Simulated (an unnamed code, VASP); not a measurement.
# Cross-check of GeCl2 between VASP and the unnamed code

Aim: how closely do two programs agree when they are given the same cell, functional and k mesh? The cell is generated by rule, not measured, and may not be a known phase. The cell is taken from a series of runs on this material, whose earlier steps may have relaxed, scaled, displaced or heated it; both programs get it as it stands.

Method: plane waves, with VASP 6.6.1 beside it; LDA, in the unnamed code.

The structure was built from a prototype and need not be the compound's stable phase.

### 1. The structure

The structure is cubic, space group Fm-3m (No. 225). Conventional cell: a = 6.413 Å, b = 6.413 Å, c = 6.413 Å, α = 90.00°, β = 90.00°, γ = 90.00°. Ge has 8 Cl at 2.78 Å nearest. Nearest to Cl lie 4 Ge at 2.78 Å. Farther neighbours and most contacts between anions are not listed.

Coordinates:

```cif
data_structure
_symmetry_space_group_name_H-M 'Fm-3m'
_symmetry_Int_Tables_number 225
_cell_length_a 6.4134
_cell_length_b 6.4134
_cell_length_c 6.4134
_cell_angle_alpha 90.000
_cell_angle_beta 90.000
_cell_angle_gamma 90.000
_cell_volume 263.79
loop_
_atom_site_label
_atom_site_type_symbol
_atom_site_symmetry_multiplicity
_atom_site_Wyckoff_symbol
_atom_site_fract_x
_atom_site_fract_y
_atom_site_fract_z
_atom_site_occupancy
Ge1 Ge 4 a 0.00000 0.00000 0.00000 1
Cl1 Cl 8 c 0.25000 0.75000 0.75000 1
```

### 2. The unnamed code: zone-centre phonons, LDA

The unnamed code runs on its default PAW (the set named soft_2) files.

Second derivatives magnify differences that forces hide, and they need a tight electronic threshold.

Input file input.yaml:

```yaml
crystal:
  lattice:
    - [0.0, 3.2066837373, 3.2066837373]
    - [3.2066837373, 0.0, 3.2066837373]
    - [3.2066837373, 3.2066837373, 0.0]
  atoms:
    - { symbol: Ge, position: [0.0, 0.0, 0.0] }
    - { symbol: Cl, position: [0.25, 0.25, 0.25] }
    - { symbol: Cl, position: [0.75, 0.75, 0.75] }
kpoints:
  mp_grid: { grid: [8, 8, 8] }
hamiltonian:
  xc: lda
scf:
  occupations: { method: fixed }
output:
  eigenvalues: true
phonons:
  method: dfpt
  qmesh: [2, 2, 2]
  temperatures: { t_max: 1000, t_step: 50 }
  qpath:
    path:
      - [[0.0, 0.0, 0.0], [0.5, 0.0, 0.5], [0.625, 0.25, 0.625]]
      - [[0.375, 0.375, 0.75], [0.0, 0.0, 0.0], [0.5, 0.5, 0.5], [0.5, 0.25, 0.75], [0.5, 0.0, 0.5]]
    npoints: 10
  response_accuracy: high
```

The run is started by

```
$ dft run input.yaml --threads 8 --pin off --max-ram 14336MiB --backend cpu --events-out ev --progress --plain --runs-dir out
```

Numbers of over 12 decimals in the logs are rounded to 6 here.

The log of the run:

```text
Warning: phonons: the dynamical matrix that this run interpolates holds no multipole term above the dipole-dipole one, and a site of this crystal is no centre of inversion, so its interpolated transverse optical and acoustic branches and sound speeds can stay off near Gamma, and the density of states and the thermodynamics with them. What a run solves at a wave vector of phonons.qpoints, Gamma apart, where the deck admits one, is free of this, and under fd what a larger phonons.supercell samples
Engine: dft, x86_64-unknown-linux-gnu
Pseudopotentials: kind: paw
Pseudopotential: Ge, paw, valence charge 14, recommended cutoff 420 eV (normal), Ge.paw
Pseudopotential: Cl, paw, valence charge 7, recommended cutoff 420 eV (normal), Cl.paw
Functional definition: SPW92
  exchange = slater_x
  correlation = pw_c
Crystal: 3 atoms, lattice volume = 65.948 Å³
Basis set: ecut = 420 eV, 1243 PW (Γ), exchange–correlation on 64×64×64 points (8 copies of the dense FFT grid, shifted against one another)
Bands: 18, of which v1, the nominal top of the filled ones, is band 14 counted from 1 (13 counted from 0)
Symmetry: 48 space group operations
k-points: 29 of 512
Non-local potential: Ge, projectors of the file, l = 0: 2, l = 1: 2, l = 2: 3, l = 3: 1
Non-local potential: Cl, projectors of the file, l = 0: 2, l = 1: 2, l = 2: 2
PAW form: soft (Blöchl's): semilocal exchange-correlation on the pseudo side does not see the compensation charge
PAW frozen core: Ge, regenerated for the run's functional, and the local potential with it (the file was generated under x = pbe(κ = 0.804, μ = 0.219515), c = pbe(β = 0.066725))
PAW frozen core: Cl, regenerated for the run's functional, and the local potential with it (the file was generated under x = pbe(κ = 0.804, μ = 0.219515), c = pbe(β = 0.066725))
PAW one-centre angular grid: Ge, 590 points (default); XC on 64 Gauss nodes
PAW one-centre angular grid: Cl, 110 points (default); XC on 64 Gauss nodes
Initial density: superposition of atomic densities (neutral atoms: chi_scale 0, normalization atom), corrected by the library's trained network
Initial wavefunctions: pseudopotential atomic-orbital guess
Functional: x = slater, c = lda
SCF iter   1: F=—  HF=-6305.808893 eV  |F-HF|=—  |Δ(HF+E_count)|=         —  Δρ=6.55e-3  dr2=3.46e-2  ethr=1.77e-3  ⟨swp⟩=4.2  Hψ=2174  notcnv=0  defer=31
preconditioner: auto → none  [insulator: Δε(μ)=2.182 eV  Ē_g=17.096 eV  n_scr=14 (ndim 8)  ℏωp=24.2 eV  f_vac=0.071  ε∞_Penn≈3.0]
SCF iter   2: F=—  HF=-6305.797569 eV  |F-HF|=—  |Δ(HF+E_count)|=   1.13e-2  Δρ=2.96e-3  dr2=3.72e-3  ethr=1.24e-4  ⟨swp⟩=2.4  Hψ=985  notcnv=0  defer=49
SCF iter   3: F=—  HF=-6305.796485 eV  |F-HF|=—  |Δ(HF+E_count)|=   1.08e-3  Δρ=1.31e-3  dr2=5.82e-4  ethr=1.33e-5  ⟨swp⟩=2.9  Hψ=964  notcnv=0  defer=51
SCF iter   4: F=—  HF=-6305.796375 eV  |F-HF|=—  |Δ(HF+E_count)|=   1.10e-4  Δρ=4.09e-4  dr2=5.21e-5  ethr=2.08e-6  ⟨swp⟩=1.8  Hψ=812  notcnv=0  defer=33
SCF iter   5: F=—  HF=-6305.796358 eV  |F-HF|=—  |Δ(HF+E_count)|=   1.72e-5  Δρ=6.35e-5  dr2=1.23e-6  ethr=1.86e-7  ⟨swp⟩=2.0  Hψ=667  notcnv=0  defer=2
SCF iter   6: F=—  HF=-6305.796357 eV  |F-HF|=—  |Δ(HF+E_count)|=   1.21e-6  Δρ=8.04e-6  dr2=2.27e-8  ethr=4.40e-9  ⟨swp⟩=1.2  Hψ=556  notcnv=0
SCF iter   7: F=—  HF=-6305.796357 eV  |F-HF|=—  |Δ(HF+E_count)|=   7.07e-9  Δρ=8.76e-7  dr2=4.12e-10  ethr=8.09e-11  ⟨swp⟩=2.4  Hψ=933  notcnv=0
SCF iter   8: F=-6305.796357 eV  HF=-6305.796357 eV  |F-HF|=0.00e0  |Δ(HF+E_count)|=  1.42e-10  Δρ=8.45e-8  dr2=2.91e-12  ethr=1.00e-12  ⟨swp⟩=5.2  Hψ=3052  notcnv=0
SCF 1 converged in 8 iterations: F = -6305.796357 eV  dr2 = 2.91e-12
  greatest PAW one-centre occupation: 0.999 electrons in one spin orbital (limit 2), on the Ge atom at site 0 (counted from 0), in its partial waves of l = 2
k-points: 59 of 512 (irreducible under 8 space group operations, time reversal used)
Initial density: read from a saved state, or passed on in memory by an earlier SCF of this step, an earlier step, the calling program or the single point that the run made first
iter 1 solved again at ethr=9.18e-8 eV; its pass at ethr=3.10e-3 eV (dr2=2.57e-5 eV) is discarded
SCF iter   1: F=—  HF=-6305.796359 eV  |F-HF|=—  |Δ(HF+E_count)|=         —  Δρ=6.17e-7  dr2=1.60e-10  ethr=9.18e-8  ⟨swp⟩=3.0  Hψ=7126  notcnv=0  defer=106
eigensolver tolerance schedule: the retry pair's looser diagonalisation over-reported the residual by 160952.09 of it (diagonalisation noise at an unbounded share of the residual, at the tolerance the schedule requests for it); recorded, not acted on — ethr = c·dr2/N_el stays at c = 1.0e-1
preconditioner: auto → none  [insulator: Δε(μ)=2.277 eV  Ē_g=17.110 eV  n_scr=14 (ndim 8)  ℏωp=24.2 eV  f_vac=0.066  ε∞_Penn≈3.0]
SCF iter   2: F=—  HF=-6305.796357 eV  |F-HF|=—  |Δ(HF+E_count)|=   2.00e-6  Δρ=5.25e-7  dr2=1.64e-10  ethr=1.00e-12  ⟨swp⟩=3.2  Hψ=2710  notcnv=0  defer=36
SCF iter   3: F=-6305.796357 eV  HF=-6305.796357 eV  |F-HF|=2.36e-11  |Δ(HF+E_count)|=  5.37e-11  Δρ=2.66e-7  dr2=2.92e-11  ethr=1.00e-12  ⟨swp⟩=3.9  Hψ=4693  notcnv=0
SCF 2 converged in 3 iterations: F = -6305.796357 eV  dr2 = 2.92e-11
DFPT response loops at Γ: preconditioner auto → none (the input reference at scf.mixing.eps_inf says where Resta's filter doesn't serve); β = 0.50; Broyden in place of MSR1
NSCF: frozen V_eff on 29 k-points
NSCF: frozen V_eff on 59 k-points
DFPT response loops at q = (0, 0, 0) (fractional): mixed as the last ones told, above
NSCF: frozen V_eff on 300 k-points
DFPT response loops at q = (0, 0, -0.5) (fractional): preconditioner auto → Resta (q_TF=auto, 2.365 Å⁻¹)  ε∞=5.1 (no band partly filled); β = 1.00, the filter's whole step (`scf.mixing.beta` (0.50) is not read by the response loops at its default; to damp them type it under 1.00, their step now; it binds the ground state too); Broyden in place of MSR1
NSCF: frozen V_eff on 190 k-points
DFPT response loops at q = (0, -0.5, -0.5) (fractional): mixed as the last ones told, above
SCF converged after 8 iterations
Free energy (F): -6305.796357 eV
Harris-Foulkes:  -6305.796357 eV  (|F-HF|=0.00e0)
Internal energy: -6305.796357 eV  (E = F + TS)
E sigma→0 (E₀):  -6305.796357 eV
Fermi energy:    4.645346 eV
--- Per-component energies (eV) ---
  E_band       = -208.420562
  E_kinetic    = 431.010315
  E_local      = -3006.600503  (includes V_loc(G=0)·N_el)
  E_nonlocal   = 474.605677
  E_hartree    = 1248.529960
  E_xc         = -286.477410
  E_vxc        = -307.012191  (∫ρ·V_xc dr)
  E_paw        = -3183.111404  (= ΣΔE_a)
  E_vpaw       = -297.484230  (= ΣTr[D̂ρ^β])
  E_aug_tail   = 0.000460  (compensation charges beyond the density's cutoff)
  E_ewald      = -1986.042762
  E_core_change = 2.289310  (= ΣΔE_core)
  E_smearing   = -0.000000  (= −TS)
  E_closure    = 0.000000  (closes the sum)
  Σ components = -6305.796357   (vs F -6305.796357, Δ=0.00e0)
--- Band table (eV; the first three rows and the last of 29) ---
  k-point 0: bands = [... 10 lower, 1.5703, 2.9617, 2.9617, 2.9617, 7.1967, 7.1967, 7.1967, 12.3931]
  k-point 1: bands = [... 10 lower, 1.5489, 2.8704, 2.8704, 3.4968, 7.3235, 7.3881, 7.3881, 12.6690]
  k-point 2: bands = [... 10 lower, 1.5146, 2.6412, 2.6412, 4.1810, 7.9078, 7.9078, 7.9658, 13.3551]
  k-point 28: bands = [... 10 lower, 1.6934, 3.7662, 4.0736, 4.1641, 9.0492, 9.0879, 9.0879, 12.4252]
--- Phonons (Γ-DFPT): 2 representative perturbations + reference (Σ response iterations 8) ---
  ASR residual: 1.393e-5 → 0.000e0 eV/Å²; symmetrization residual: 7.108e-8 eV/Å²
  ASR residual per site (eV/Å²): 1.39e-5 7.13e-6 7.13e-6
  Γ frequencies (cm⁻¹): -40.56 -40.56 -40.56 0.00 0.00 0.00 205.24 205.24 205.24
  Unit cell's response to a homogeneous field, on a k mesh of 8×8×8: 1 representative field direction (Σ response iterations 8)
  ε∞ (high-frequency dielectric tensor):
        6.344701    -0.000000     0.000000
        0.000000     6.344701    -0.000000
        0.000000    -0.000000     6.344701
  ε⁰ (static dielectric tensor): not given — the deck does not say what the cell's rigid motions are, and on a molecule in a box or a wire the rigid rotations would enter the sum over the modes at Γ. For a crystal or a slab, whose only rigid motions are the translations, set phonons.rigid_motions: translations.
  Born effective charges Z* (e; rows j = field, columns β = displacement):
    site 0:
         4.07335   -0.00000    0.00000
        -0.00000    4.07335    0.00000
         0.00000    0.00000    4.07335
    site 1:
        -2.03667    0.00000    0.00000
         0.00000   -2.03667   -0.00000
         0.00000   -0.00000   -2.03667
    site 2:
        -2.03667    0.00000   -0.00000
        -0.00000   -2.03667   -0.00000
         0.00000   -0.00000   -2.03667
  Z* charge neutrality: 4.515e-6 e pre-enforcement
  k-mesh period / interband length: 36.3 Å / 1.91 Å = 18.99 at k = (0.0000, -0.5000, -0.5000), direct gap 3.159 eV — 14 or more, which is no proof of convergence
  optical modes at Γ without the LO–TO term, one row a degenerate level:
      ω (cm⁻¹)  modes    IR ((D/Å)²/amu)
        -40.56      3            32.0086
        205.24      3             0.0000
  optical modes at Γ + LO–TO along q̂ = [1.0000, 0.0000, 0.0000]:
      ω (cm⁻¹)  modes    IR ((D/Å)²/amu)
        -40.56      2            21.3391
        205.24      3             0.0000
        229.66      1            10.6695
  optical modes at Γ + LO–TO along q̂ = [0.0000, 1.0000, 0.0000]:
      ω (cm⁻¹)  modes    IR ((D/Å)²/amu)
        -40.56      2            21.3391
        205.24      3             0.0000
        229.66      1            10.6695
  optical modes at Γ + LO–TO along q̂ = [0.0000, 0.0000, 1.0000]:
      ω (cm⁻¹)  modes    IR ((D/Å)²/amu)
        -40.56      2            21.3391
        205.24      3             0.0000
        229.66      1            10.6695
--- Phonons (arbitrary-q DFPT): 3 irreducible q on the 2×2×2 mesh ---
  q = [0.0000, 0.0000, 0.0000] (star 1, of the zone-centre solve; hermiticity 5.08e-8, symmetrization 2.11e-11): -40.56 -40.56 -40.56 -0.00 0.00 0.00 205.24 205.24 205.24
  q = [0.0000, 0.0000, -0.5000] (star 4, 2 solved perturbations on 150 of 512 k-point pairs; hermiticity 2.42e-6, symmetrization 2.48e-6): -61.46 -61.46 100.68 116.50 116.50 164.74 172.43 172.43 192.93
  q = [0.0000, -0.5000, -0.5000] (star 3, 4 solved perturbations in 308 linear systems a pass and spin channel, the states on 95 of 512 k-point pairs; hermiticity 2.34e-8, symmetrization 3.43e-11): -69.46 -69.46 -54.20 53.96 53.96 170.50 172.88 172.88 240.50
  sum rule: each row above includes the acoustic sum rule's correction from the zone centre's row sums; it moved no ω² by more than (0.23 cm⁻¹)²
  mesh force constants: q→R imaginary residual 7.30e-17; ASR residual 1.393e-5 → 0.000e0 eV/Å²; symmetrization residual 3.553e-15 eV/Å²
  interpolated dispersion: 63 rows × 9 modes
  density of states and harmonic sums: on the 18×18×18 q-mesh, interpolated from the force constants of a 2×2×2 supercell (with the dipole–dipole term)
  largest difference from the sums on the solved wave vectors: F 2.35e-1 eV, S 3.26e-4 and C_V 9.11e-5 eV/K
  zero-point energy: 0.060660 eV/cell   skipped modes (ω ≤ 0): 371, of them read as no rigid motion or as one in doubt: 368 (1.817e0 modes/cell left out, lowest -72.68 cm⁻¹)   left out of the sums: 2.02e-1 of the cell's modes: C_V's classical limit lies that fraction below 3 k_B per atom; for a crystal, a wire or a layer, F and S can be off by more, and a phonons.interpolated_qmesh denser along its periods is the remedy for the sampling
```

Run time: 20 s. Hardware: 8 threads of Intel Xeon Platinum 8488C (Sapphire Rapids), shared host; peak memory 0.82 GiB.

Reading the cycles: dr2 is the Hartree energy of the density residual (eV), the measure of convergence; HF is the Harris–Foulkes estimate of the energy, which meets the free energy F at convergence.

(Continued in part 2 of 3.)

[Lines on the potential files, build, host, timing and source positions are cut from VASP's logs without a mark.]

[Logs are printed without paths, hosts, clocks, repeated set-up lines and the standing remarks that a program may print on its own settings, such as how far it seeks lower states.]

[Hosts, paths, dates, database ids (printed as entryN), source tags and the programs' standing remarks are cut or masked in the printed files.]

[VASP runs that did not converge can be left out without a line of their own.]
